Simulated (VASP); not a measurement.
Level of theory: vdW-DF-cx, VASP's PBE PAW potentials (set 64) (plane waves; VASP 6.6.1).

A VASP calculation is set up with these files.

**KPOINTS**
```
Regular mesh
0
Gamma
  8 8 8
```

INCAR:
```
AGGAC  =  0.0
ALGO  =  Normal
EDIFF  =  1E-7
ENCUT  =  520
GGA  =  CX
ISIF  =  2
ISMEAR  =  0
LASPH  =  .True.
LCHARG  =  .False.
LMAXMIX  =  6
LREAL  =  .False.
LUSE_VDW  =  .True.
LWAVE  =  .False.
NELM  =  100
PREC  =  Accurate
SIGMA  =  0.05
SYSTEM  =  EuS
```

**POSCAR**
```
EuS
1
    0.0000000000     2.9553715060     2.9553715060
    2.9553715060     0.0000000000     2.9553715060
    2.9553715060     2.9553715060     0.0000000000
Eu S
1 1
Direct
  0.0000000000   0.0000000000   0.0000000000
  0.5000000000   0.5000000000   0.5000000000
```

POTCAR, in this order: Eu_2 S (PBE.64 set). Program: vasp_std.

Problem. What will the output report for the number of irreducible k-points (NKPTS), largest plane-wave count, number of space-group operations, FFT grid (NGX, NGY, NGZ)?

Solution. 
```json
{
  "number of irreducible k-points (NKPTS)": "29",
  "largest_plane_wave_count": "1411",
  "number_of_space_group_operations": "48",
  "FFT grid (NGX, NGY, NGZ)": "32 × 32 × 32"
}
```

The compound is EuS in the rock salt structure. This cell is one point of a volume scan, at 1.06 of the reference volume. The 4f electrons are frozen in the core of the lanthanide potential, so 4f levels, which can set the real gap, and their magnetism are missing.
